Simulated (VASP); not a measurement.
# Ta2Ag2HgS5 (a cell with a defect) in VASP: notebook, part 2 of 2

VASP 6.6.1. The steps go on from the part before.

## 4. Single point, PBE

INCAR

```
SYSTEM = Ta2Ag2HgS5
PREC     = Accurate       ! precision mode
ENCUT    = 520            ! plane-wave cutoff, eV
EDIFF    = 1E-6           ! SCF threshold, eV
ISMEAR   = 0              ! smearing method
SIGMA    = 0.1            ! smearing width, eV
LREAL    = .False.        ! projectors in reciprocal space
LASPH    = .True.         ! aspherical terms in the spheres
NELM     = 60             ! most SCF steps
ALGO     = Fast           ! electronic algorithm
ISIF     = 2              ! what is computed and relaxed
LWAVE    = .False.        ! write WAVECAR
LCHARG   = .False.        ! write CHGCAR
GGA      = PE             ! functional
NBANDS   = 54             ! bands
```

KPOINTS

```
Automatic mesh
0
Gamma
  4 2 2
  0 0 0
```

POSCAR

```
Ta2Ag2HgS5
1.0
    3.3901410000      0.0212980000     -0.0145240000
    1.6507110000     -7.4510770000      0.0728590000
    0.0333410000      0.0883060000     -8.1571310000
Ag S Ta Hg
2 5 2 1
Direct
    0.0647792879     -0.0250550932      0.7379442180
    0.0659035688      0.9796324900      0.2366600291
    0.7595392586      0.2173334172      0.0000946592
    0.1316900927      0.7552404749      0.5107602659
    0.6683348999      0.6170849291      0.8393441634
    0.3506957515      0.3171127518      0.3383055897
    0.6591451061      0.6316925823      0.2189273491
    0.2146059080      0.4850835846      0.0352689896
    0.7386527142      0.5271533706      0.4788183095
    0.3099418287      0.3570792700      0.7141303534
```

Potentials or basis: VASP PAW PBE potentials, release 64 (Ag, S, Ta_pv, Hg).

On the command line:

```bash
$ cat potpaw_PBE.64/Ag/POTCAR potpaw_PBE.64/S/POTCAR potpaw_PBE.64/Ta_pv/POTCAR potpaw_PBE.64/Hg/POTCAR > POTCAR
$ mpirun -np 1 vasp_std > vasp.out
```

OUTCAR:

```text
SYSTEM = Ta2Ag2HgS5
   PREC = Accurate
   ENCUT = 520
   EDIFF = 1E-6
   ISMEAR = 0
   LREAL = .False.
   LASPH = .True.
   NELM = 60
   ISIF = 2
   GGA = PE

 ion  position               nearest neighbor table
   1  0.065  0.975  0.738-   4 2.45   3 2.84   5 3.18  10 3.21  10 3.46
   2  0.066  0.980  0.237-   3 2.73   4 2.82   7 2.98   6 3.04
   3  0.760  0.217  0.000-   8 2.46   2 2.73   8 2.82   1 2.84  10 2.89  10 3.30
   4  0.132  0.755  0.511-   9 2.41   9 2.42   1 2.45   2 2.82
   5  0.668  0.617  0.839-   8 2.52   8 2.57  10 2.72  10 2.79   9 3.00   1 3.18
   6  0.351  0.317  0.338-   9 2.54   9 2.58   8 2.80   2 3.04  10 3.07
   7  0.659  0.632  0.219-   9 2.28   8 2.46   8 2.54   2 2.98
   8  0.215  0.485  0.035-   7 2.46   3 2.46   5 2.52   7 2.54   5 2.57  10 2.77   6 2.80   3 2.82

   9  0.739  0.527  0.479-   7 2.28   4 2.41   4 2.42   6 2.54   6 2.58  10 2.87  10 2.89   5 3.00

  10  0.310  0.357  0.714-   5 2.72   8 2.77   5 2.79   9 2.87   9 2.89   3 2.89   6 3.07   1 3.21
                             3 3.30   1 3.46

  LATTYP: Found a triclinic cell.
 ALAT       =     7.6726553848
 B/A-ratio  =     0.4418599352
 C/A-ratio  =     1.0632143234
 COS(alpha) =     0.0084387328
 COS(beta)  =     0.0228570150
 COS(gamma) =     0.2328654919

  Lattice vectors:

 A1 = (   1.7394300000,   7.4723750000,  -0.0873830000)
 A2 = (   3.3901410000,   0.0212980000,  -0.0145240000)
 A3 = (   0.0333410000,   0.0883060000,  -8.1571310000)

Analysis of symmetry for initial positions (statically):
=====================================================================
 Subroutine PRICEL returns:
 Original cell was already a primitive cell.

 Routine SETGRP: Setting up the symmetry group for a
 triclinic supercell.

 Subroutine GETGRP returns: Found  1 space group operations
 (whereof  1 operations were pure point group operations)
 out of a pool of  2 trial point group operations.

The static configuration has the point symmetry C_1 .

Analysis of symmetry for dynamics (positions and initial velocities):
=====================================================================
 Subroutine PRICEL returns:
 Original cell was already a primitive cell.

 Routine SETGRP: Setting up the symmetry group for a
 triclinic supercell.

 Subroutine GETGRP returns: Found  1 space group operations
 (whereof  1 operations were pure point group operations)
 out of a pool of  2 trial point group operations.

The dynamic configuration has the point symmetry C_1 .

 Subroutine INISYM returns: Found  1 space group operations
 (whereof  1 operations are pure point group operations),
 and found     1 'primitive' translations

----------------------------------------------------------------------------------------

                                     Primitive cell

  volume of cell :     206.3101

  direct lattice vectors                    reciprocal lattice vectors
     3.390141000  0.021298000 -0.014524000     0.294571070  0.065277934  0.001910687
     1.650711000 -7.451077000  0.072859000     0.000835868 -0.134037763 -0.001447625
     0.033341000  0.088306000 -8.157131000    -0.000517026 -0.001313446 -0.122608454
[... 68 lines left out ...]
  0.500000  0.500000  0.500000      1.000000
   k-points           NKPTS =     12   k-points in BZ     NKDIM =     12   number of bands    NBANDS=     54
   number of dos      NEDOS =    301   number of ions     NIONS =     10
   total plane-waves  NPLWV = 107520
   dimension x,y,z NGX =    28 NGY =   60 NGZ =   64
   dimension x,y,z NGXF=    56 NGYF=  120 NGZF=  128
   ions per type =               2   5   2   1
   NGX,Y,Z   is equivalent  to a cutoff of  13.73, 13.07, 13.04 a.u.
   NGXF,Y,Z  is equivalent  to a cutoff of  27.46, 26.14, 26.09 a.u.
 SYSTEM =  Ta2Ag2HgS5
   PREC   = accura    normal or accurate (medium, high low for compatibility)
   ISTART =      0    job   : 0-new  1-cont  2-samecut
   ICHARG =      2    charge: 1-file 2-atom 10-const
   ISPIN  =      1    spin polarized calculation?
   LNONCOLLINEAR =      F non collinear calculations
   LSORBIT =      F    spin-orbit coupling
   LASPH  =      T    aspherical Exc in radial PAW
   ENCUT  =  520.0 eV  38.22 Ry    6.18 a.u.   6.30 14.19 15.17*2*pi/ulx,y,z
   NELM   =     60;   NELMIN=  2; NELMDL= -5     # of ELM steps
   EDIFF  = 0.1E-05   stopping-criterion for ELM
   LREAL  =      F    real-space projection
   EDIFFG = 0.1E-04   stopping-criterion for IOM
   NSW    =      0    number of steps for IOM
   IBRION =     -1    ionic relax: 0-MD 1-quasi-New 2-CG
   NFREE  =      0    steps in history (QN), initial steepest desc. (CG)
   ISIF   =      2    stress and relaxation
   ISYM   =      2    0-nonsym 1-usesym 2-fastsym
   POTIM  = 0.5000    time-step for ionic-motion
   TEBEG  =    0.0;   TEEND  =   0.0 temperature during run
   PSTRESS=    0.0 pullay stress
   NELECT =      86.0000    total number of electrons
   NUPDOWN=      -1.0000    fix difference up-down
   EMIN   =  10.00;   EMAX   =-10.00  energy-range for DOS
   EFERMI =   0.00;   METHOD = LEGACY
   ISMEAR =     0;   SIGMA  =   0.10  broadening in eV -4-tet -1-fermi 0-gaus
   EFERMI_NEDOS =   21; number of points for ismear=-14 and -15
   IALGO  =     68    algorithm
   IMIX   =      4    mixing-type and parameters
     AMIX     =   0.40;   BMIX     =  1.00
     AMIX_MAG =   1.60;   BMIX_MAG =  1.00
  volume/ion in A,a.u.               =      20.63       139.22
  Fermi-wavevector in a.u.,A,eV,Ry     =   1.222928  2.310999 20.348228  1.495553
  Thomas-Fermi vector in A             =   2.358057
   LORBIT       =      0    0 simple, 1 ext, 2 COOP (PROOUT), +10 PAW based schemes
   GGA     = PE    functional components
   LHFCALC =     F    Hartree Fock is set to
   AEXX    =    0.0000 exact exchange contribution
   IVDW    =     0    specifies the selected vdW correction
   LEPSILON=     F    determine dielectric tensor
   LRPA    =     F    only Hartree local field effects (RPA)
 non-spin polarized calculation
 RMM-DIIS sequential band-by-band and
 Gauss-broadening in eV      SIGMA  =   0.10
  energy-cutoff  :      520.00
  volume of cell :      206.31
 maximum number of plane-waves:      5582
 NGX is ok and might be reduce to    28
   NGX = 13   NGY = 29   NGZ = 31

 number of electron      86.0000004 magnetization

 Free energy of the ion-electron system (eV)
  ---------------------------------------------------
  ext. energy  EPLUGINS =         0.00000000
  ---------------------------------------------------
  free energy    TOTEN  =       -52.39107386 eV

  energy without entropy =      -52.36322021  energy(sigma->0) =      -52.37714704

 E-fermi :   5.2944     XC(G=0): -10.3588

 val. band max:        5.2511138003   @ k =   0.2500   0.5000   0.5000
 cond. band min:       5.3298940882   @ k =   0.2500   0.5000  -0.0000
 fundamental gap:      0.0787802879
 Fermi energy:         5.2943901766

 k-point     1 :       0.0000    0.0000    0.0000
  band No.  band energies     occupation
      1     -30.4841      2.00000
      2     -30.4366      2.00000
      3     -30.3412      2.00000
      4     -30.2630      2.00000
      5     -30.0516      2.00000
      6     -29.9806      2.00000
[... 673 lines left out ...]
     53       8.8163      0.00000
     54       9.1541      0.00000

------------------------ aborting loop because EDIFF is reached ----------------------------------------

  FORCE on cell =-STRESS in cart. coord.  units (eV):
  Direction    XX          YY          ZZ          XY          YZ          ZX
  --------------------------------------------------------------------------------------
  -------------------------------------------------------------------------------------
  Total       -0.7670182      0.4172737      9.0947587      0.8079949      0.6828784      1.4682652
  in kB       -5.9565642      3.2404936     70.6287207      6.2747839      5.3031452     11.4023580
  external PRESSURE =      22.6375501 kB  Pullay stress =       0.0000000 kB

 VOLUME and BASIS-vectors are now :
 -----------------------------------------------------------------------------
  energy-cutoff  :      520.00
  volume of cell :      206.31
      direct lattice vectors                 reciprocal lattice vectors
     3.390141000  0.021298000 -0.014524000     0.294571070  0.065277934  0.001910687
     1.650711000 -7.451077000  0.072859000     0.000835868 -0.134037763 -0.001447625
     0.033341000  0.088306000 -8.157131000    -0.000517026 -0.001313446 -0.122608454

 POSITION                                       TOTAL-FORCE (eV/Angst)
 -----------------------------------------------------------------------------------
      1.85357     -7.19784     -5.94942        -0.167121     -0.542443     -0.358812
      1.84840     -7.27701     -1.86005        -0.100447     -0.175236     -0.099035
      2.93370     -1.60318      0.00403         1.165036      0.170039     -0.063510
      1.71016     -5.57945     -4.11322        -0.120060     -1.446461      0.228261
      3.31236     -4.50959     -6.81139        -0.094336     -1.066392     -0.710577
      1.72365     -2.32549     -2.74159        -0.620779     -0.325560      0.527823
      3.28464     -4.67342     -1.74937        -0.064264     -1.583607      3.080371
      1.52945     -3.60671     -0.25547        -0.085071      1.014519     -1.327563
      3.39028     -3.86985     -3.87810         0.161614      1.733293     -2.375764
      1.66399     -2.59096     -5.80374        -0.074571      2.221848      1.098806
 -----------------------------------------------------------------------------------
    total drift:                               -0.000109      0.000125      0.000133

  FREE ENERGIE OF THE ION-ELECTRON SYSTEM (eV)
  ---------------------------------------------------
  free  energy   TOTEN  =       -52.3910738618 eV

  energy  without entropy=      -52.3632202100  energy(sigma->0) =      -52.37714704
```

It took 92 s on 1 thread of Intel Xeon 6975P-C (Granite Rapids), shared host; peak memory 0.4 GiB.

Results:

| Property | Result |
| --- | --- |
| Free energy | -52.3911 eV |
| Pressure | 2.3 GPa |
| Largest force | 3.464 eV/Å |
| Band gap on the k mesh | none (metal or under the smearing width) |

Forces on the atoms (eV/Å):
```
Ag  -0.167 -0.542 -0.359
Ag  -0.100 -0.175 -0.099
S    1.165  0.170 -0.064
S   -0.120 -1.446  0.228
S   -0.094 -1.066 -0.711
S   -0.621 -0.326  0.528
S   -0.064 -1.584  3.080
Ta  -0.085  1.015 -1.328
Ta   0.162  1.733 -2.376
Hg  -0.075  2.222  1.099
```

Levels at points of the mesh, in eV from the Fermi level:
```
           k point  band 41  band 42  band 43  band 44  band 45  band 46
(0.00, 0.00, 0.00)    -1.20    -0.93    -0.55    -0.12     0.44     0.76
(0.50, 0.00, 0.00)    -1.69    -1.63    -0.16     0.08     1.26     1.53
(0.00, 0.50, 0.00)    -1.35    -0.91    -0.72    -0.07     0.44     0.84
(0.50, 0.50, 0.00)    -1.68    -1.44    -0.12     0.08     1.18     1.38
(0.00, 0.00, 0.50)    -1.17    -0.72    -0.39    -0.29     0.51     0.94
(0.50, 0.00, 0.50)    -2.10    -1.44     0.11     0.23     1.06     1.73
(0.00, 0.50, 0.50)    -1.11    -1.01    -0.58    -0.28     0.58     0.91
(0.50, 0.50, 0.50)    -2.15    -1.47     0.10     0.26     0.73     1.70
```

Caveat: the k mesh is coarse (spacing up to 0.47 Å⁻¹), so the values aren't converged. Spin-orbit coupling is left out, which matters for the levels of Hg, Ta.
